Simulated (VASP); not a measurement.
Computed with AM05 GGA, VASP's PBE PAW potentials (set 64) (plane waves; VASP 6.6.1).

VASP input:

INCAR:
```
PREC = Accurate
ISMEAR = 1   # Methfessel-Paxton
EDIFFG = -0.02   # ionic stop
IBRION = 2   # conjugate gradients
SIGMA = 0.1   # width (eV)
LWAVE = .FALSE.
NELM = 100
SYSTEM = AlB2
GGA = AM   # AM05
LASPH = .TRUE.   # aspherical one-centre terms
ALGO = Normal   # blocked Davidson
NSW = 60   # most ionic steps
ISIF = 3
ENCUT = 520   # plane-wave cut-off (eV)
EDIFF = 1E-6   # SCF stop (eV)
LCHARG = .FALSE.
LREAL = .FALSE.
```

File POSCAR:
```
AlB2
1
    1.4965871941    -2.5921646005    -0.0000000000
    1.4965871941     2.5921646005     0.0000000000
   -0.0000000000    -0.0000000000     3.2713771269
Al B
1 2
Direct
  0.0000000000   0.0000000000   0.0000000000
  0.3333330000   0.6666670000   0.5000000000
  0.6666670000   0.3333330000   0.5000000000
```

**KPOINTS**
```
Automatic mesh
0
Gamma
11 11 9
0 0 0
```

POTCAR, in this order: Al B (PBE.64 set). Program: vasp_std.

Problem. What will the output report for the number of irreducible k-points (NKPTS), largest plane-wave count, number of space-group operations, FFT grid (NGX, NGY, NGZ)?

Solution. 
```json
{
  "number of irreducible k-points (NKPTS)": "80",
  "largest_plane_wave_count": "702",
  "number_of_space_group_operations": "24",
  "FFT grid (NGX, NGY, NGZ)": "24 × 24 × 24"
}
```

The compound is AlB2 in the AlB2 type structure. This run relaxes it. Symmetry was kept, so distortions that lower it aren't found. The start is the result of an earlier pass. The electron count is odd and the run is not spin-polarised, which forces a metal.
